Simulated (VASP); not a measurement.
Computed with PBE GGA with D3 dispersion (Becke-Johnson damping), VASP's PBE PAW potentials (set 64) (plane waves; VASP 6.6.1).

A VASP calculation is set up with these files.

**KPOINTS**
```
Automatic mesh
0
Gamma
5 5 1
0 0 0
```

File POSCAR:
```
MoS2 on Ir
1
    5.4732800000     0.0000000000     0.0000000000
   -2.7366400000     4.7400000000     0.0000000000
    0.0000000000     0.0000000000    27.7244750000
Ir Mo S
16 3 6
Direct
  0.0025138926   0.0035428959   0.2817549523
  0.3284863344   0.1635172225   0.3599530551
  0.1666670000   0.3333330000   0.4399267351
  0.0129890368   0.9981794978   0.5179683820
  0.0010290033   0.4974861074   0.2817549523
  0.3364827775   0.6649701120   0.3599530551
  0.1635636168   0.8261061716   0.4381267556
  0.9851904610   0.4870109632   0.5179683820
  0.5000000000   0.0000000000   0.2831957959
  0.8350298880   0.1715136656   0.3599530551
  0.6625435548   0.3364363832   0.4381267556
  0.5000000000   0.0000000000   0.5143039129
  0.4964571041   0.4989709967   0.2817549523
  0.8333330000   0.6666670000   0.3583919629
  0.6738938284   0.8374564452   0.4381267556
  0.5018205022   0.5148095390   0.5179683820
  0.4996830067   0.3319271000   0.6567650649
  0.8322440932   0.0003169933   0.6567650649
  0.1680729000   0.6677559068   0.6567650649
  0.5000947386   0.6623866851   0.7142844838
  0.5004777287   0.6591594933   0.5984565040
  0.8376133149   0.3377080535   0.7142844838
  0.8408405067   0.3413182354   0.5984565040
  0.1622919465   0.9999052614   0.7142844838
  0.1586817646   0.9995222713   0.5984565040
```

INCAR:
```
! general
SYSTEM  = MoS2 on Ir
PREC    = Normal
ENCUT   = 350
LREAL   = Auto
LASPH   = .True.
SYMPREC = 1E-4

! electronic loop
EDIFF   = 1E-5
NELM    = 100
NELMIN  = 4
ALGO    = Normal
LMAXMIX = 6

! smearing
ISMEAR  = 1
SIGMA   = 0.1

! functional
GGA     = PE
IVDW    = 12

! ions
IBRION  = 2
NSW     = 120
ISIF    = 2
EDIFFG  = -0.03

! output
LWAVE   = .True.
LCHARG  = .False.

! other
LDIPOL  = .True.
IDIPOL  = 3
DIPOL   = 0.5 0.5 0.5
```

POTCAR, in this order: Ir Mo S (PBE.64 set). Program: vasp_std.

Output

**OSZICAR**
```
...
DAV:   7    -0.200296513894E+03    0.50955E-01   -0.46051E-02  2024   0.129E+00    0.112E+00
DAV:   8    -0.200239790276E+03    0.56724E-01   -0.27137E-02  1528   0.537E-01    0.805E-01
DAV:   9    -0.200224977823E+03    0.14812E-01   -0.60985E-03  1832   0.411E-01    0.795E-01
DAV:  10    -0.200218432163E+03    0.65457E-02   -0.21294E-03  1872   0.260E-01    0.696E-01
DAV:  11    -0.200204074656E+03    0.14358E-01   -0.22810E-03  1840   0.247E-01    0.473E-01
DAV:  12    -0.200191486498E+03    0.12588E-01   -0.42707E-03  1936   0.324E-01    0.253E-01
DAV:  13    -0.200183125653E+03    0.83608E-02   -0.31250E-03  1688   0.220E-01    0.218E-01
DAV:  14    -0.200181970413E+03    0.11552E-02   -0.98885E-04  1728   0.167E-01    0.184E-01
DAV:  15    -0.200180653003E+03    0.13174E-02   -0.71910E-04  1784   0.129E-01    0.676E-02
DAV:  16    -0.200180422780E+03    0.23022E-03   -0.27722E-04  1648   0.704E-02    0.496E-02
DAV:  17    -0.200180293936E+03    0.12884E-03   -0.12596E-04  1480   0.674E-02    0.399E-02
DAV:  18    -0.200180178843E+03    0.11509E-03   -0.11306E-04  1416   0.477E-02    0.811E-02
DAV:  19    -0.200180143703E+03    0.35140E-04   -0.42860E-05   928   0.400E-02    0.553E-02
DAV:  20    -0.200180146023E+03   -0.23196E-05   -0.17278E-05   792   0.143E-02
   2 F= -.21373586E+03 E0= -.21373819E+03  d E =0.228114E+00
       N       E                     dE             d eps       ncg     rms          rms(c)
DAV:   1    -0.200180318204E+03   -0.17450E-03   -0.36158E-01  1188   0.144E+00    0.257E-01
DAV:   2    -0.200187810791E+03   -0.74926E-02   -0.25135E-02  1968   0.803E-01    0.761E-01
DAV:   3    -0.200182242485E+03    0.55683E-02   -0.32411E-02  1864   0.103E+00    0.336E-01
DAV:   4    -0.200181448081E+03    0.79440E-03   -0.61262E-03  1996   0.504E-01    0.194E-01
DAV:   5    -0.200181113996E+03    0.33408E-03   -0.18468E-03  1952   0.309E-01    0.118E-01
DAV:   6    -0.200181368139E+03   -0.25414E-03   -0.16960E-03  2080   0.227E-01    0.138E-01
DAV:   7    -0.200181102723E+03    0.26542E-03   -0.11688E-03  2016   0.209E-01    0.324E-02
DAV:   8    -0.200181105552E+03   -0.28293E-05   -0.16169E-04  1632   0.753E-02    0.222E-02
DAV:   9    -0.200181108265E+03   -0.27131E-05   -0.22990E-05   976   0.262E-02
   3 F= -.21373732E+03 E0= -.21373966E+03  d E =0.226651E+00
       N       E                     dE             d eps       ncg     rms          rms(c)
DAV:   1    -0.200191564470E+03   -0.10459E-01   -0.89168E+00  1196   0.721E+00    0.144E+00
DAV:   2    -0.200268130973E+03   -0.76567E-01   -0.35187E-01  1872   0.289E+00    0.205E+00
DAV:   3    -0.200309216431E+03   -0.41085E-01   -0.80272E-01  1944   0.493E+00    0.309E+00
DAV:   4    -0.200248706241E+03    0.60510E-01   -0.15152E-01  2024   0.200E+00    0.150E+00
DAV:   5    -0.200212946412E+03    0.35760E-01   -0.78048E-02  2056   0.180E+00    0.650E-01
DAV:   6    -0.200218161812E+03   -0.52154E-02   -0.36490E-02  2088   0.992E-01    0.683E-01
DAV:   7    -0.200215356282E+03    0.28055E-02   -0.16163E-02  1874   0.766E-01    0.541E-01
DAV:   8    -0.200211722046E+03    0.36342E-02   -0.10457E-02  2016   0.629E-01    0.183E-01
DAV:   9    -0.200211553798E+03    0.16825E-03   -0.20700E-03  1920   0.250E-01    0.140E-01
DAV:  10    -0.200211487745E+03    0.66053E-04   -0.49025E-04  1872   0.118E-01    0.848E-02
DAV:  11    -0.200211453020E+03    0.34725E-04   -0.19937E-04  1800   0.800E-02    0.511E-02
DAV:  12    -0.200211436162E+03    0.16858E-04   -0.69214E-05  1328   0.463E-02    0.285E-02
DAV:  13    -0.200211432199E+03    0.39634E-05   -0.29094E-05   912   0.315E-02
   4 F= -.21376163E+03 E0= -.21376381E+03  d E =-.243064E-01
       N       E                     dE             d eps       ncg     rms          rms(c)
DAV:   1    -0.200210947721E+03    0.48844E-03   -0.84548E-02  1200   0.704E-01    0.137E-01
DAV:   2    -0.200211820585E+03   -0.87286E-03   -0.37041E-03  1904   0.313E-01    0.230E-01
DAV:   3    -0.200211640638E+03    0.17995E-03   -0.56962E-03  1880   0.446E-01    0.222E-01
DAV:   4    -0.200211375696E+03    0.26494E-03   -0.12596E-03  2008   0.195E-01    0.120E-01
DAV:   5    -0.200211150012E+03    0.22568E-03   -0.75166E-04  1952   0.174E-01    0.655E-02
DAV:   6    -0.200211185928E+03   -0.35916E-04   -0.28709E-04  1864   0.886E-02    0.557E-02
DAV:   7    -0.200211143050E+03    0.42878E-04   -0.16898E-04  1732   0.777E-02    0.307E-02
DAV:   8    -0.200211133933E+03    0.91177E-05   -0.26566E-05   936   0.356E-02
   5 F= -.21376192E+03 E0= -.21376411E+03  d E =-.245938E-01
       N       E                     dE             d eps       ncg     rms          rms(c)
DAV:   1    -0.200219400710E+03   -0.82577E-02   -0.18265E+00  1180   0.321E+00    0.400E-01
DAV:   2    -0.200226704088E+03   -0.73034E-02   -0.40787E-02  1712   0.911E-01    0.656E-01
DAV:   3    -0.200235296047E+03   -0.85920E-02   -0.73958E-02  1952   0.162E+00    0.105E+00
DAV:   4    -0.200222258523E+03    0.13038E-01   -0.30000E-02  2008   0.989E-01    0.181E-01
DAV:   5    -0.200222710763E+03   -0.45224E-03   -0.27770E-03  1872   0.307E-01    0.263E-01
DAV:   6    -0.200222262886E+03    0.44788E-03   -0.23035E-03  1968   0.331E-01    0.101E-01
DAV:   7    -0.200222285512E+03   -0.22626E-04   -0.16885E-03  2082   0.249E-01    0.113E-01
DAV:   8    -0.200222154955E+03    0.13056E-03   -0.76335E-04  2032   0.171E-01    0.450E-02
DAV:   9    -0.200222144267E+03    0.10688E-04   -0.97695E-05  1624   0.546E-02    0.332E-02
DAV:  10    -0.200222132675E+03    0.11592E-04   -0.38983E-05   944   0.410E-02    0.115E-02
DAV:  11    -0.200222131927E+03    0.74817E-06   -0.12265E-05   736   0.252E-02
   6 F= -.21376676E+03 E0= -.21376885E+03  d E =-.484766E-02
       N       E                     dE             d eps       ncg     rms          rms(c)
DAV:   1    -0.200222517163E+03   -0.38449E-03   -0.70102E-03  1192   0.199E-01    0.245E-02
DAV:   2    -0.200222544999E+03   -0.27837E-04   -0.16153E-04  1576   0.574E-02    0.395E-02
DAV:   3    -0.200222576599E+03   -0.31600E-04   -0.26711E-04  1120   0.101E-01    0.644E-02
DAV:   4    -0.200222527869E+03    0.48730E-04   -0.94323E-05   944   0.617E-02    0.133E-02
DAV:   5    -0.200222529043E+03   -0.11743E-05   -0.11362E-05   888   0.173E-02
   7 F= -.21376678E+03 E0= -.21376886E+03  d E =-.486386E-02
       N       E                     dE             d eps       ncg     rms          rms(c)
DAV:   1    -0.200226905438E+03   -0.43776E-02   -0.80161E-01  1180   0.207E+00    0.304E-01
DAV:   2    -0.200228714548E+03   -0.18091E-02   -0.17827E-02  1760   0.540E-01    0.247E-01
DAV:   3    -0.200229968161E+03   -0.12536E-02   -0.91391E-03  2056   0.579E-01    0.421E-01
DAV:   4    -0.200230932241E+03   -0.96408E-03   -0.16309E-02  2120   0.733E-01    0.495E-01
DAV:   5    -0.200228154605E+03    0.27776E-02   -0.77359E-03  2122   0.525E-01    0.113E-01
DAV:   6    -0.200228787022E+03   -0.63242E-03   -0.29745E-03  2200   0.322E-01    0.212E-01
DAV:   7    -0.200228114295E+03    0.67273E-03   -0.14356E-03  2088   0.222E-01    0.716E-02
DAV:   8    -0.200228085343E+03    0.28951E-04   -0.26719E-04  1808   0.758E-02    0.368E-02
DAV:   9    -0.200228070028E+03    0.15316E-04   -0.41212E-05  1080   0.399E-02    0.164E-02
DAV:  10    -0.200228066050E+03    0.39776E-05   -0.21269E-05   848   0.230E-02
   8 F= -.21376813E+03 E0= -.21377013E+03  d E =-.135098E-02
       N       E                     dE             d eps       ncg     rms          rms(c)
DAV:   1    -0.200227632347E+03    0.43768E-03   -0.85914E-03  1180   0.215E-01    0.335E-02
DAV:   2    -0.200227836839E+03   -0.20449E-03   -0.61704E-04  1848   0.142E-01    0.126E-01
DAV:   3    -0.200227696905E+03    0.13993E-03   -0.95427E-04  1800   0.182E-01    0.651E-02
DAV:   4    -0.200227650081E+03    0.46824E-04   -0.14262E-04  1138   0.707E-02    0.249E-02
DAV:   5    -0.200227646317E+03    0.37641E-05   -0.18257E-05   912   0.308E-02
   9 F= -.21376814E+03 E0= -.21377015E+03  d E =-.136435E-02
```

**OUTCAR**
```
------------------------ aborting loop because EDIFF is reached ----------------------------------------
 Edisp (eV)  -13.54050
  FORCE on cell =-STRESS in cart. coord.  units (eV):
  Direction    XX          YY          ZZ          XY          YZ          ZX
  --------------------------------------------------------------------------------------
  Total     -16.46449   -16.46450     0.09442     0.00000     0.00000    -0.00000
  in kB     -36.67495   -36.67496     0.21031     0.00000     0.00000    -0.00000
  external pressure =      -24.38 kB  Pullay stress =        0.00 kB
  volume of cell :      719.27
      direct lattice vectors                 reciprocal lattice vectors
     5.473280000  0.000000000  0.000000000     0.182705800  0.105485232  0.000000000
    -2.736640000  4.740000000  0.000000000     0.000000000  0.210970464  0.000000000
     0.000000000  0.000000000 27.724475000     0.000000000  0.000000000  0.036069213
 POSITION                                       TOTAL-FORCE (eV/Angst)
 -----------------------------------------------------------------------------------
      0.00405      0.00072      7.79212         0.001344     -0.000303     -0.012614
      1.36250      0.78321      9.96909        -0.002591     -0.001544      0.003187
      0.00000      1.58000     12.15878         0.000000     -0.000000     -0.016958
     -2.65845      4.73894     14.37870         0.001650     -0.000014     -0.005247
      4.10356      2.36613      7.79212        -0.000934     -0.001012     -0.012614
      0.00878      3.15836      9.96909         0.002632     -0.001472      0.003187
     -1.35431      3.91480     12.15258         0.009862      0.006558     -0.012186
      4.06495      2.30281     14.37870        -0.000837     -0.001422     -0.005247
      2.73664      0.00000      7.79664         0.000000     -0.000000     -0.002692
      4.10199      0.79843      9.96909        -0.000042      0.003016      0.003187
      2.69916      1.58547     12.15258         0.000748     -0.011819     -0.012186
      2.73664      0.00000     14.29463         0.000000     -0.000000     -0.004881
      1.36567      2.37315      7.79212        -0.000410      0.001315     -0.012614
      2.73664      3.16000      9.97044         0.000000     -0.000000      0.000123
      1.39180      3.97973     12.15258        -0.010610      0.005261     -0.012186
      1.33014      2.43824     14.37870        -0.000813      0.001436     -0.005247
      1.82713      1.57384     18.21442         0.000564      0.000452      0.003024
      4.55438      0.00074     18.21442         0.000109     -0.000715      0.003024
     -0.90823      3.16542     18.21442        -0.000674      0.000263      0.003024
      0.91571      3.15264     19.77764         0.000386     -0.002623      0.007718
      0.93407      3.12407     16.62480        -0.004184      0.008541      0.024255
      3.65348      1.58671     19.77764         0.002079      0.001645      0.007718
      3.66905      1.61689     16.62480        -0.005305     -0.007894      0.024255
      0.90409      0.00066     19.77764        -0.002464      0.000978      0.007718
     -1.86647      4.73904     16.62480         0.009489     -0.000647      0.024255
 -----------------------------------------------------------------------------------
    total drift:                                0.000008      0.000013      0.041725
  FREE ENERGIE OF THE ION-ELECTRON SYSTEM (eV)
  ---------------------------------------------------
  free  energy   TOTEN  =      -213.7681444753 eV

  energy  without entropy=     -213.7741752123  energy(sigma->0) =     -213.77015472

 reached required accuracy - stopping structural energy minimisation
```
(Selected blocks of OUTCAR.)

File CONTCAR:
```
MoS2 on Ir
   1.00000000000000
     5.4732799999999999    0.0000000000000000    0.0000000000000000
    -2.7366400000000000    4.7400000000000002    0.0000000000000000
     0.0000000000000000    0.0000000000000000   27.7244750000000018
  Ir              Mo              S
    16     3     6
Direct
     0.0008157786642031    0.0001517671604225    0.2810555862905274
     0.3315542845812254    0.1652350205976647    0.3595773337522760
     0.1666669999999968    0.3333330000000032    0.4385575617061858
     0.0141746991033938    0.9997773409987141    0.5186283057859153
     0.9993359884962195    0.4991842213357969    0.2810555862905274
     0.3347649794023352    0.6663202640835597    0.3595773337522760
     0.1655127246472178    0.8259070309819125    0.4383341468239607
     0.9856026418953205    0.4858253008966062    0.5186283057859153
     0.5000000000000000    0.0000000000000000    0.2812186776790347
     0.8336797359164403    0.1684457154187746    0.3595773337522760
     0.6603953063346921    0.3344872753527822    0.4383341468239607
     0.5000000000000000    0.0000000000000000    0.5155958881026620
     0.4998482328395775    0.5006640115037805    0.2810555862905274
     0.8333330000000032    0.6666669999999968    0.3596258845214585
     0.6740929690180875    0.8396046936653079    0.4383341468239607
     0.5002226590012859    0.5143973581046795    0.5186283057859153
     0.4998443769150959    0.3320346036252572    0.6569798213074782
     0.8321902266101667    0.0001556230849042    0.6569798213074782
     0.1679653963747429    0.6678097733898333    0.6569798213074782
     0.4998613243637314    0.6651133118937080    0.7133638807451309
     0.5002020759862104    0.6590856586825299    0.5996435879249290
     0.8348866881062920    0.3347480124700306    0.7133638807451309
     0.8409143413174701    0.3411164173036876    0.5996435879249290
     0.1652519875299694    0.0001386756362687    0.7133638807451309
     0.1588835826963125    0.9997979240137896    0.5996435879249290
```

File OUTCAR:
```
 val. band max:        2.2222601331   @ k =   0.4000   0.2000   0.0000

 cond. band min:       2.2932614258   @ k =   0.2000   0.2000   0.0000


 Fermi energy:         2.2703683273

 k-point     1 :       0.0000    0.0000    0.0000
  band No.  band energies     occupation
      1     -13.5104      2.00000
      2     -12.1217      2.00000
      3     -11.5732      2.00000
      4     -11.5732      2.00000
      5     -10.7459      2.00000
      6     -10.7459      2.00000
      7      -8.2537      2.00000
      8      -6.8534      2.00000
      9      -5.8326      2.00000
     10      -5.4251      2.00000
     11      -5.4155      2.00000
     12      -5.4155      2.00000
     13      -5.4009      2.00000
     14      -5.2877      2.00000
     15      -5.2877      2.00000
     16      -5.2693      2.00000
     17      -4.9189      2.00000
     18      -4.8134      2.00000
     19      -4.8134      2.00000
     20      -4.8125      2.00000
     21      -4.6822      2.00000
     22      -4.5725      2.00000
     23      -4.5132      2.00000
     24      -4.5132      2.00000
     25      -4.2623      2.00000
     26      -4.2623      2.00000
     27      -4.1368      2.00000
     28      -3.9849      2.00000
     29      -3.9849      2.00000
     30      -3.9737      2.00000
     31      -3.6679      2.00000
     32      -3.6679      2.00000
     33      -3.5282      2.00000
     34      -3.1437      2.00000
     35      -3.0580      2.00000
     36      -3.0475      2.00000
     37      -3.0475      2.00000
     38      -2.3302      2.00000
     39      -2.3302      2.00000
     40      -2.1282      2.00000
     41      -1.9376      2.00000
     42      -1.8030      2.00000
     43      -1.8030      2.00000
     44      -1.7181      2.00000
     45      -1.7181      2.00000
     46      -1.6712      2.00000
     47      -1.6585      2.00000
     48      -1.6315      2.00000
     49      -1.6315      2.00000
     50      -1.5393      2.00000
     51      -1.5393      2.00000
...
```

Unless said otherwise, spin-orbit coupling is left out, though it shifts the bands of the heavy elements here.

The cell is a stack of two materials on one in-plane lattice, which was held fixed and is still under stress at the end. The first ionic step (not shown) stopped at NELM = 100 without reaching self-consistency, so the positive d E at steps 2 and 3 is no real rise in energy. The later steps converged. The stack is a metal: the valence and conduction band edges printed are only the levels next to the Fermi energy on this k-mesh, not a gap.
